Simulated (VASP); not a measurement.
```
Ba
1.0
   -2.55799     2.44353     2.52034
    2.55799    -2.44353     2.52034
    2.55799     2.44353    -2.52034
Ba
1
Direct
  0.00000   0.00000   0.00000
```

The base run (VASP): PBE GGA, plane waves, VASP's PBE PAW potentials (set 64). Settings: 400 eV cut-off, 9×9×9 Γ-centred mesh, first-order Methfessel-Paxton smearing of 0.10 eV, potentials Ba_sv.

One setting is varied; ΔE counts from the most expensive setting. The base run took about 20 core-seconds. The timings are rough (shared machines, no repeats); factors under 2 mean little.

The pressure holds a Pulay error that falls with the cut-off, as the column shows.

```csv
setting,cost over the base run,electronic steps,ΔE (meV/atom),pressure (GPa)
ENCUT = 200,about 1/2,11,-5.1,0.04
ENCUT = 300,within a factor of 2,11,-0.1,0.11
ENCUT = 325,within a factor of 2,11,-0.1,0.11
base run,reference,11,0.2,0.11
ENCUT = 475,within a factor of 2,11,0.2,0.12
ENCUT = 775,about 3 times,11,0.0,0.12
ENCUT = 700,about 3 times,11,0.0,0.12
```

Left out are runs that failed, have no time on record or changed the cell.

The compound is Ba in the bcc structure. The cell was not relaxed at this level, it is distorted from the ideal structure.
